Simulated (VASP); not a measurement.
Computed with PBEsol GGA, VASP's PBE PAW potentials (set 64) (plane waves; VASP).

The input files of a VASP run:

INCAR:
```
SYSTEM=MnO2
PREC=Accurate; ENCUT=620; LREAL=F
LASPH=T
EDIFF=1E-6; NELM=100; ALGO=Normal
LMAXMIX=4
ISMEAR=1; SIGMA=0.1
GGA=PS
MAGMOM=2.4 -2.4 -0.0 2*0.0 -0.0
ISPIN=2
IBRION=2; NSW=40; ISIF=3
EDIFFG=-0.02; PSTRESS=50
LWAVE=F; LCHARG=F; LORBIT=10
```

### KPOINTS
```
K-points
0
gamma
7 7 11
0 0 0
```

### POSCAR
```
MnO2
1
    4.3731691822     0.0000000000     0.0000000000
    0.0000000000     4.3731691822     0.0000000000
    0.0000000000     0.0000000000     2.8337283226
Mn O
2 4
Direct
  0.0000000000   0.0000000000   0.0000000000
  0.5000000000   0.5000000000   0.5000000000
  0.3034927809   0.3034927809   0.0000000000
  0.8034927809   0.1965072191   0.5000000000
  0.1965072191   0.8034927809   0.5000000000
  0.6965072191   0.6965072191   0.0000000000
```

POTCAR, in this order: Mn_pv O (PBE.64 set). Program: vasp_std.

Energy and stress use the plane-wave basis of the starting cell.

Task: Estimate the energy per atom (σ→0), cell moment, volume per atom, band gap (on the k-mesh).

Result: 
The energy per atom (σ→0) comes out as -8.433 eV/atom and the cell moment comes out as 0.00 μB. The band gap (on the k-mesh) is none (metal, semimetal or under 0.01 eV) and the volume per atom comes out as 8.85 Å³/atom.

### OSZICAR
```
...
       N       E                     dE             d eps       ncg     rms          rms(c)
DAV:   1    -0.506004994170E+02   -0.81571E-03   -0.51905E-02  7200   0.161E+00    0.141E-01
DAV:   2    -0.506005505700E+02   -0.51153E-04   -0.26024E-03  8246   0.589E-01    0.144E-01
DAV:   3    -0.506004437991E+02    0.10677E-03   -0.43278E-04  9442   0.293E-01    0.496E-02
DAV:   4    -0.506004202093E+02    0.23590E-04   -0.97527E-05  7840   0.771E-02    0.203E-02
DAV:   5    -0.506004197283E+02    0.48092E-06   -0.13446E-05  8118   0.270E-02    0.129E-02
DAV:   6    -0.506004194679E+02    0.26048E-06   -0.14825E-06  3834   0.171E-02
   6 F= -.48943275E+02 E0= -.48943177E+02  d E =-.795791E-03  mag=    -0.0000
```

The compound is MnO2 in the rutile structure. This run relaxes it under an external pressure of 5 GPa. Symmetry was kept, so distortions that lower it aren't found.
